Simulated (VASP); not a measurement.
These are PBE GGA, VASP's PBE PAW potentials (set 64) (plane waves; VASP 6.6.1) values and carry that method's errors.

Input for VASP

**POSCAR**
```
Y
1
    3.6212220000     0.0000000000     0.0000000000
   -1.8106110000     3.1360700000     0.0000000000
    0.0000000000     0.0000000000    11.6513050000
Y
4
Direct
  0.0016900000  -0.0026250000  -0.0008030000
 -0.0016960000   0.0002940000   0.4998380000
  0.3274900000   0.6618990000   0.2511630000
  0.6725150000   0.3404320000   0.7498020000
```

### KPOINTS
```
Automatic
0
Gamma
7 7 2
0 0 0
```

**INCAR**
```
! general
SYSTEM  = Y
PREC    = Accurate
ENCUT   = 300   ! plane-wave cut-off (eV)
LREAL   = F
LASPH   = T   ! aspherical one-centre terms

! electronic loop
EDIFF   = 1E-6
NELM    = 100
ALGO    = Normal   ! blocked Davidson
LMAXMIX = 4   ! l cut-off of mixed one-centre charges

! smearing
ISMEAR  = 1   ! Methfessel-Paxton
SIGMA   = 0.1   ! width (eV)

! functional
GGA     = PE

! ions
ISIF    = 2   ! forces and stress, cell fixed

! output
LWAVE   = F
LCHARG  = F
```

POTCAR, in this order: Y_sv (PBE.64 set). Program: vasp_std.

What VASP printed:

**OSZICAR**
```
       N       E                     dE             d eps       ncg     rms          rms(c)
DAV:   1     0.174056775058E+03    0.17406E+03   -0.17123E+04  2680   0.110E+03
DAV:   2    -0.561780533747E+01   -0.17967E+03   -0.17693E+03  2990   0.286E+02
DAV:   3    -0.253056973853E+02   -0.19688E+02   -0.19279E+02  4388   0.509E+01
DAV:   4    -0.264583875169E+02   -0.11527E+01   -0.11463E+01  3608   0.137E+01
DAV:   5    -0.264981259919E+02   -0.39738E-01   -0.39587E-01  3946   0.236E+00    0.448E+01
DAV:   6    -0.258308467021E+02    0.66728E+00   -0.95480E-01  2770   0.553E+00    0.278E+01
DAV:   7    -0.258356881251E+02   -0.48414E-02   -0.27815E+00  3180   0.788E+00    0.682E+00
DAV:   8    -0.257179437402E+02    0.11774E+00   -0.11416E+00  3582   0.355E+00    0.257E+00
DAV:   9    -0.257008861331E+02    0.17058E-01   -0.24802E-01  3220   0.227E+00    0.236E+00
DAV:  10    -0.256933770292E+02    0.75091E-02   -0.98127E-02  3770   0.117E+00    0.665E-01
DAV:  11    -0.256930230010E+02    0.35403E-03   -0.94829E-03  3796   0.473E-01    0.257E-01
DAV:  12    -0.256929762462E+02    0.46755E-04   -0.10712E-03  3430   0.179E-01    0.843E-02
DAV:  13    -0.256929893030E+02   -0.13057E-04   -0.11636E-04  3512   0.763E-02    0.425E-02
DAV:  14    -0.256929953139E+02   -0.60109E-05   -0.39623E-05  4208   0.433E-02    0.250E-02
DAV:  15    -0.256929932670E+02    0.20469E-05   -0.11384E-05  2804   0.161E-02    0.764E-03
DAV:  16    -0.256929930268E+02    0.24026E-06   -0.14006E-06  1610   0.657E-03
   1 F= -.25692993E+02 E0= -.25690464E+02  d E =-.758685E-02
```

File OUTCAR:
```
------------------------ aborting loop because EDIFF is reached ----------------------------------------
  FORCE on cell =-STRESS in cart. coord.  units (eV):
  Direction    XX          YY          ZZ          XY          YZ          ZX
  --------------------------------------------------------------------------------------
  Total       -0.8360263     -0.7956619     -0.9026661     -0.0096401      0.0001915     -0.0011335
  in kB      -10.1231354     -9.6343785    -10.9300530     -0.1167279      0.0023186     -0.0137246
  external PRESSURE =     -10.2291889 kB  Pullay stress =       0.0000000 kB
  volume of cell :      132.32
      direct lattice vectors                 reciprocal lattice vectors
     3.621222000  0.000000000  0.000000000     0.276149874  0.159435217  0.000000000
    -1.810611000  3.136070000  0.000000000     0.000000000  0.318870433  0.000000000
     0.000000000  0.000000000 11.651305000     0.000000000  0.000000000  0.085827296
 POSITION                                       TOTAL-FORCE (eV/Angst)
 -----------------------------------------------------------------------------------
     -1.79974      3.12784     11.64195        -0.012377      0.013687      0.045244
      3.61455      0.00092      5.82376         0.002616      0.004200      0.017034
     -0.01253      2.07576      2.92638         0.014819      0.009631     -0.061265
      1.81894      1.06762      8.73617        -0.005058     -0.027518     -0.001013
 -----------------------------------------------------------------------------------
    total drift:                               -0.000083      0.000204     -0.000122
  FREE ENERGIE OF THE ION-ELECTRON SYSTEM (eV)
  ---------------------------------------------------
  free  energy   TOTEN  =       -25.6929930268 eV

  energy  without entropy=      -25.6854061781  energy(sigma->0) =      -25.69046408
```
(Selected blocks of OUTCAR.)

OUTCAR:
```
 val. band max:        2.8960782658   @ k =  -0.1429   0.2857   0.5000

 cond. band min:       3.0786103806   @ k =   0.4286   0.1429   0.5000


 Fermi energy:         3.0759284911

 k-point     1 :       0.0000    0.0000    0.0000
  band No.  band energies     occupation
      1     -39.7191      2.00000
      2     -39.6892      2.00000
      3     -39.6824      2.00000
      4     -39.6502      2.00000
      5     -19.9742      2.00000
      6     -19.7181      2.00000
      7     -19.6923      2.00000
      8     -19.5085      2.00000
      9     -19.5045      2.00000
     10     -19.4709      2.00000
     11     -19.4694      2.00000
     12     -19.4645      2.00000
     13     -19.4630      2.00000
     14     -19.4276      2.00000
     15     -19.4256      2.00000
     16     -19.4202      2.00000
     17      -1.7038      2.00000
     18      -0.3340      2.00000
     19      -0.3162      2.00000
     20       1.0919      2.00000
     21       3.6757     -0.00000
     22       3.7681     -0.00000
     23       3.8435     -0.00000
     24       4.6095     -0.00000
     25       4.6244     -0.00000
     26       4.6612     -0.00000

 k-point     2 :       0.1429    0.0000    0.0000
  band No.  band energies     occupation
      1     -39.7095      2.00000
      2     -39.6822      2.00000
      3     -39.6754      2.00000
      4     -39.6457      2.00000
      5     -19.9406      2.00000
      6     -19.7311      2.00000
      7     -19.7095      2.00000
      8     -19.5766      2.00000
      9     -19.5315      2.00000
     10     -19.5245      2.00000
     11     -19.5162      2.00000
     12     -19.4955      2.00000
     13     -19.4879      2.00000
     14     -19.4819      2.00000
     15     -19.4373      2.00000
     16     -19.4332      2.00000
     17      -1.2742      2.00000
     18       0.0369      2.00000
     19       0.0528      2.00000
     20       1.5028      2.00000
     21       3.2777     -0.01510
     22       3.4932     -0.00000
...
```

At this cut-off the stress carries a Pulay error, which pulls relaxed volumes low.

The structure was generated: Y was put into an ordered model structure, which need not be its known phase. The cell was not relaxed at this level, atoms are displaced from their ideal sites.
